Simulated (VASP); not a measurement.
# SiH₃F: convergence, excitations by TDDFT

SiH₃F, molecule in box, 5 atoms in the cell. PBE0, TDDFT by the Casida equation; PAW potentials F, Si, H (PBE set). VASP 6.6.1.

Wanted: first excitation within 0.05 eV.

Kernel: hybrid exchange.

POSCAR of the starting run:
```
SiH3F
1.0
   11.4000000000      0.0000000000      0.0000000000
    0.0000000000     11.4000000000      0.0000000000
    0.0000000000      0.0000000000     11.4000000000
F Si H
1 1 3
Direct
    0.3873157874      0.5155719305      0.5759894737
    0.5029210505      0.4995982463      0.4980333368
    0.4668596505      0.4843964884      0.3740859684
    0.5665438611      0.3944578989      0.5403403474
    0.5763596505      0.6059754358      0.5115508737
```

The series start from Conduction bands in the pairs: 36; Valence bands in the pairs: 6; Vacuum around the molecule (Å): 9; Plane-wave cutoff (eV): 400. Each series keeps the choices made before it, and each single choice may use up half of a tolerance. Times cover all steps of a run.

## Conduction bands in the pairs

| Conduction bands in the pairs | First excitation (eV) | Time (s) |
|---|---|---|
| 4 | 7.902 | 123 |
| 12 | 7.878 | 124 |
| 24 | 7.865 | 124 |
| 36 | 7.856 | 124 |
| 60 | 7.852 | 162 |
| 100 (reference) | 7.845 | 225 |

## Valence bands in the pairs

| Valence bands in the pairs | First excitation (eV) | Time (s) |
|---|---|---|
| 1 | 7.881 | 124 |
| 3 | 7.868 | 124 |
| 6 (reference) | 7.865 | 124 |

## Vacuum around the molecule (Å)

| Vacuum around the molecule (Å) | First excitation (eV) | Time (s) |
|---|---|---|
| 6 | 7.868 | 34 |
| 9 (reference) | 7.881 | 124 |
| 12 | no result | 281 |

## Plane-wave cutoff (eV)

| Plane-wave cutoff (eV) | First excitation (eV) | Time (s) |
|---|---|---|
| 280 | 7.867 | 19 |
| 340 | 7.872 | 35 |
| 400 | 7.868 | 34 |
| 480 (reference) | 7.868 | 46 |

## Question

The rows run from the loosest to the tightest. For each series: choose the loosest value from which every tighter one stays within half of the tolerance.

## Answer

- Conduction bands in the pairs: 24
- Valence bands in the pairs: 1
- Vacuum around the molecule (Å): 6
- Plane-wave cutoff (eV): 280

## All choices together

| Input | First excitation (eV) | Time (s) |
|---|---|---|
| one pair of orbitals (naive) | 7.978 | 123 |
| chosen settings | 7.867 | 19 |
| reference settings throughout | 7.846 | 334 |

The tolerance is met.

## The input

INCAR.step1:
```
SYSTEM = SiH3F
PREC     = Accurate       ! precision mode
ENCUT    = 280            ! plane-wave cutoff, eV
ISMEAR   = 0              ! smearing method
SIGMA    = 0.02           ! smearing width, eV
EDIFF    = 1E-5           ! SCF threshold, eV
LASPH    = .True.         ! aspherical terms in the spheres
LWAVE    = .True.         ! write WAVECAR
LCHARG   = .False.        ! write CHGCAR
NBANDS   = 47             ! bands
```

INCAR.step2, as INCAR.step1 but for:
```
- EDIFF = 1E-5
+ EDIFF = 1E-7
+ LOPTICS = .True.
+ ALGO = Normal
+ NEDOS = 2000
+ CSHIFT = 0.1
+ GGA = PE
+ LHFCALC = .True.
+ AEXX = 0.25
+ ISTART = 1
+ PRECFOCK = Fast
+ HFRCUT = -1
```

INCAR.step3, as INCAR.step2 but for:
```
- LWAVE = .True.
- LOPTICS = .True.
- ALGO = Normal
- NBANDS = 47
- NEDOS = 2000
- CSHIFT = 0.1
+ LWAVE = .False.
+ ALGO = TDHF
+ NBANDS = 48
+ NBANDSO = 1
+ NBANDSV = 24
+ IBSE = 2
+ NBSEEIG = 6
+ LHARTREE = .True.
+ LADDER = .True.
+ LFXC = .True.
+ ENCUTGW = 150
+ ANTIRES = 0
+ OMEGAMAX = 25
+ CSHIFT = 0.15
+ NOMEGA = 1000
```

KPOINTS:
```
k-points
0
Gamma
  1 1 1
```

POSCAR:
```
SiH3F
1.0
    8.4000000000      0.0000000000      0.0000000000
    0.0000000000      8.4000000000      0.0000000000
    0.0000000000      0.0000000000      8.4000000000
F Si H
1 1 3
Direct
    0.3470714257      0.5211333343      0.6031285714
    0.5039642829      0.4994547629      0.4973309571
    0.4550238114      0.4788238057      0.3291166714
    0.5903095257      0.3567642914      0.5547476143
    0.6036309543      0.6438238057      0.5156761857
```

Commands (each step's output is kept before the next begins):
```
cat potpaw_PBE.64/F/POTCAR potpaw_PBE.64/Si/POTCAR potpaw_PBE.64/H/POTCAR > POTCAR
cp INCAR.step1 INCAR
mpirun -np 4 vasp_gam > vasp.out
cp INCAR.step2 INCAR
mpirun -np 4 vasp_gam > vasp.out
cp INCAR.step3 INCAR
mpirun -np 4 vasp_gam > vasp.out
```

The chosen input took VASP 6.6.1 19 s on 4 cores (Intel Xeon Platinum 8559C (Emerald Rapids)), a shared host.
